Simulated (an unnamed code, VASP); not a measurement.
# Cross-check of Ta (Ta wire along [111], 3 atoms a period) between VASP and the unnamed code, part 2 of 2

Aim: how closely do two programs agree when they are given the same cell, functional and k mesh? Of the first pair: The structure shown is the start of the unnamed-code relaxation below; VASP solves that cell, so the two are compared at the walk's first step.

VASP 6.6.1 and the unnamed code.

So far: The starting structure; the unnamed code: relaxation, PBE; VASP: single point, PBE, start cell, pair 1.

## Step 3: VASP: single point, PBE, start cell, pair 1 (continued)

Level of this step: PBE; plane waves and PAW (Ta_pv) (VASP).

Numbers of over 12 decimals in the logs are rounded to 6 here.

Parts of OUTCAR (step 3):

```text
ion  position               nearest neighbor table
   1  0.372  0.357  0.000-   3 2.88   2 2.88   3 3.32   2 3.32
   2  0.372  0.642  0.333-   1 2.88   3 2.88   3 3.32   1 3.32
   3  0.628  0.500  0.667-   1 2.88   2 2.88   2 3.32   1 3.32

  LATTYP: Found a simple orthorhombic cell.
 ALAT       =     2.8752040000
 B/A-ratio  =     3.1816872820
 C/A-ratio  =     3.3079391932

 Subroutine GETGRP returns: Found  2 space group operations
 (whereof  1 operations were pure point group operations)

The static configuration has the point symmetry C_1 .
 The point group associated with its full space group is C_2 .

 Found     15 irreducible k-points:

   k-points           NKPTS =     15   k-points in BZ     NKDIM =     15   number of bands    NBANDS=     22

   dimension x,y,z NGX =    60 NGY =   64 NGZ =   20
   dimension x,y,z NGXF=   120 NGYF=  128 NGZF=   40

   ENCUT  =  400.0 eV  29.40 Ry    5.42 a.u.  14.92 15.51  4.69*2*pi/ulx,y,z

   NELECT =      33.0000    total number of electrons

 k-points in reciprocal lattice and weights: Automatic mesh
   0.00000000  0.00000000  0.00000000       0.036
   0.00000000  0.00000000  0.03571429       0.071
   0.00000000  0.00000000  0.07142857       0.071
   0.00000000  0.00000000  0.10714286       0.071
   0.00000000  0.00000000  0.14285714       0.071
   0.00000000  0.00000000  0.17857143       0.071
   0.00000000  0.00000000  0.21428571       0.071
   0.00000000  0.00000000  0.25000000       0.071
   0.00000000  0.00000000  0.28571429       0.071
[...]
0.00000000  0.00000000  0.46428571       0.071
   0.00000000  0.00000000  0.50000000       0.036

 average (electrostatic) potential at core
       1 -44.4299       2 -44.4299       3 -44.4325

 E-fermi :  -1.4099

 k-point     1 :       0.0000    0.0000    0.0000
  band No.  band energies     occupation
    ...
     12      -4.8244      2.00000
     13      -2.8130      2.00000
     14      -2.2275      2.00000
     15      -2.2160      2.00000
     16      -2.0549      2.00000
     17      -1.2965      0.18760
     18      -1.2698      0.11431
     19      -1.1443      0.00981
     20      -0.8832      0.00005
     21      -0.4260      0.00000
    ...

 k-point     2 :       0.0000    0.0000    0.0357
  band No.  band energies     occupation
    ...
     12      -4.7760      2.00000
     13      -2.8012      2.00000
     14      -2.2456      2.00000
     15      -2.1743      2.00000
     16      -2.0243      1.99999
     17      -1.3157      0.26369
     18      -1.2789      0.13569
     19      -1.1324      0.00774
     20      -0.8729      0.00004
     21      -0.4511      0.00000
    ...

 k-point     3 :       0.0000    0.0000    0.0714
  band No.  band energies     occupation
    ...
     13      -2.7667      2.00000
     14      -2.2487      2.00000
     15      -2.1046      2.00000
     16      -1.9337      1.99994
     17      -1.3606      0.54284
     18      -1.3248      0.30830
     19      -1.0910      0.00339
     20      -0.8445      0.00002
     21      -0.5269      0.00000
     22      -0.2653      0.00000

  Total       -7.5559779     -7.4128968    -12.3535756      0.0000000      0.0087180      0.0000000
  in kB      -48.3927451    -47.4763729    -79.1192677      0.0000000      0.0558352      0.0000000
  external PRESSURE =     -58.3294619 kB  Pullay stress =       0.0000000 kB

  energy-cutoff  :      400.00
  volume of cell :      250.16
      direct lattice vectors                 reciprocal lattice vectors
     9.148000000  0.000000000  0.000000000     0.109313511  0.000000000  0.000000000
     0.000000000  9.511000000  0.000000000     0.000000000  0.105141415  0.000000000
     0.000000000  0.000000000  2.875204000     0.000000000  0.000000000  0.347801408

 POSITION                                       TOTAL-FORCE (eV/Angst)
 -----------------------------------------------------------------------------------
      3.40000      3.40000      0.00000         1.620469      2.791673      0.033555
      3.40000      6.11077      0.95840         1.620469     -2.791673     -0.033555
      5.74759      4.75538      1.91680        -3.240938      0.000000      0.000000
 -----------------------------------------------------------------------------------
    total drift:                                0.000420      0.000322     -0.000125

  FREE ENERGIE OF THE ION-ELECTRON SYSTEM (eV)
  ---------------------------------------------------
  free  energy   TOTEN  =       -26.6007685339 eV

  energy  without entropy=      -26.5388213496  energy(sigma->0) =      -26.56979494

 total charge
# of ion       s       p       d       tot
------------------------------------------
    1        0.390   6.018   2.294   8.702
    2        0.390   6.018   2.294   8.702
    3        0.390   6.018   2.295   8.703
--------------------------------------------------
tot          1.169  18.054   6.883  26.106

[... 3 further parts left out ...]
```

## Step 4: Differences

Known differences besides the potentials themselves: the data sets hold 39 valence electrons in the unnamed code (on its default PAW (the set named soft_2) files) and 33 in VASP; the cutoff is 420 eV in the unnamed code and 400 eV in VASP. Total energies have different zeros and are not compared.

Forces (eV/Å; atoms numbered as in POSCAR):

| atom | unnamed code x, y, z | VASP x, y, z |
| --- | --- | --- |
| Ta1 | 1.613, 2.779, 0.034 | 1.620, 2.792, 0.034 |
| Ta2 | 1.613, -2.779, -0.034 | 1.620, -2.792, -0.034 |
| Ta3 | -3.226, 0.000, 0.000 | -3.241, 0.000, 0.000 |

The forces differ by 8.5 meV/Å r.m.s., which is 0.5 % of the r.m.s. force of 1.866 eV/Å (both taken over all components).

## Step 5: unnamed code: relaxation, PBE

This run makes the geometry at which the two programs are then compared. The cell compared in this pair holds 234.27 Å³, against 250.16 Å³ for the pair before.

The structure compared here is the end of the unnamed-code relaxation.

This is the run of step 2 again, met here at its other cell.

## Step 6: VASP: single point, PBE, cell relaxed in part, pair 2

The same cell, functional, mesh and smearing now go to VASP, with its own data sets.

INCAR reads:

```
SYSTEM = Ta
PREC = Accurate
ENCUT = 500
EDIFF = 1E-06
NELM = 120
ISMEAR = -1
SIGMA = 0.05
LREAL = .FALSE.
ALGO = Normal
GGA = PE
NBANDS = 22
LASPH = .TRUE.
LORBIT = 11
LWAVE = .FALSE.
LCHARG = .FALSE.
ISIF = 2
GGA_COMPAT = .FALSE.
```

POSCAR reads:

```
Ta
1.0
    9.1480000000      0.0000000000      0.0000000000
    0.0000000000      9.5110000000      0.0000000000
    0.0000000000      0.0000000000      2.6925944663
Ta
3
Direct
    0.3803671828      0.3719903350      0.0008800271
    0.3803671828      0.6279853410      0.3324533062
    0.6108872474      0.4999878380      0.6666666667
```

KPOINTS reads:

```
Automatic mesh
0
Gamma
1 1 28
0 0 0
```

The projector-augmented-wave data sets are Ta_pv (PBE family, release 64).

Command:

```
mpirun -np 1 vasp_std
```

The program printed:

```text
[... set-up lines as in an earlier step ...]
 entering main loop
       N       E                     dE             d eps       ncg     rms          rms(c)
DAV:   1     0.187575832220E+03    0.18758E+03   -0.17331E+04   940   0.115E+03
DAV:   2    -0.187680991057E+02   -0.20634E+03   -0.19704E+03   768   0.279E+02
DAV:   3    -0.316446284700E+02   -0.12877E+02   -0.12058E+02   938   0.557E+01
DAV:   4    -0.321293197418E+02   -0.48469E+00   -0.47742E+00   842   0.906E+00
[...]
DAV:  16    -0.279433193457E+02   -0.31261E-04   -0.14754E-05   692   0.267E-02    0.534E-03
DAV:  17    -0.279433163487E+02    0.29970E-05   -0.46588E-06   612   0.139E-02    0.275E-03
DAV:  18    -0.279433163354E+02    0.13283E-07   -0.75099E-07   570   0.602E-03
   1 F= -.27943316E+02 E0= -.27917798E+02  d E =-.510362E-01
```

OUTCAR, selected parts (step 6):

```text
  Total        0.1953857      0.1629758      0.0746294      0.0000000      0.0556800      0.0000000
  in kB        1.3362263      1.1145781      0.5103843      0.0000000      0.3807908      0.0000000
  external PRESSURE =       0.9870629 kB  Pullay stress =       0.0000000 kB

 POSITION                                       TOTAL-FORCE (eV/Angst)
 -----------------------------------------------------------------------------------
      3.47960      3.53800      0.00237        -0.007813     -0.003973      0.009155
      3.47960      5.97277      0.89516        -0.007813      0.003973     -0.009155
      5.58840      4.75538      1.79506         0.015626      0.000000      0.000000
 -----------------------------------------------------------------------------------
    total drift:                               -0.000046     -0.000002     -0.000003

  FREE ENERGIE OF THE ION-ELECTRON SYSTEM (eV)
  ---------------------------------------------------
  free  energy   TOTEN  =       -27.9433163354 eV

  energy  without entropy=      -27.8922801111  energy(sigma->0) =      -27.91779822

[... 1 part as in an earlier step ...]

[... 2 further parts left out ...]
[key lines of the parts left out:]
E-fermi :  -1.4110
```

## Step 7: Side by side

What differs besides the data sets and the points named for the pairs above, as far as they apply: the data sets hold 39 valence electrons in the unnamed code (on its default PAW (the set named soft_2) files) and 33 in VASP; the cutoff is 420 eV in the unnamed code and 500 eV in VASP; the unnamed code's pressure holds a Pulay correction, VASP's none. Total energies have different zeros and are not compared.

Both answers:

| quantity | unnamed code | VASP | difference |
| --- | --- | --- | --- |
| pressure (GPa) | 0.08 | 0.10 | -0.02 |

The largest component of a force difference here is 9 meV/Å.

## Step 8: Results

| Property | Result |
| --- | --- |
| r.m.s. force difference (single point, PBE, start cell, pair 1) | 0.45 % of the r.m.s. force |
| difference in pressure (single point, PBE, cell relaxed in part, pair 2) | -0.021 GPa |

In words: The r.m.s. force difference is 0.45 % of the r.m.s. force (single point, PBE, start cell, pair 1), within the 3 % picked in this series as the mark of a large difference. The data sets hold unlike numbers of valence electrons (39 in the unnamed code and 33 in VASP), so part of the differences may come from the potentials. How closely two codes agree says nothing of how well the functional describes the real material.

[Lines on the potential files, build, host, timing and source positions are cut from VASP's logs without a mark.]

[Logs are printed without paths, hosts, clocks, repeated set-up lines and the standing remarks that a program may print on its own settings, such as how far it seeks lower states.]

[Hosts, paths, dates, database ids (printed as entryN), source tags and the programs' standing remarks are cut or masked in the printed files.]

[VASP runs that did not converge can be left out without a line of their own.]
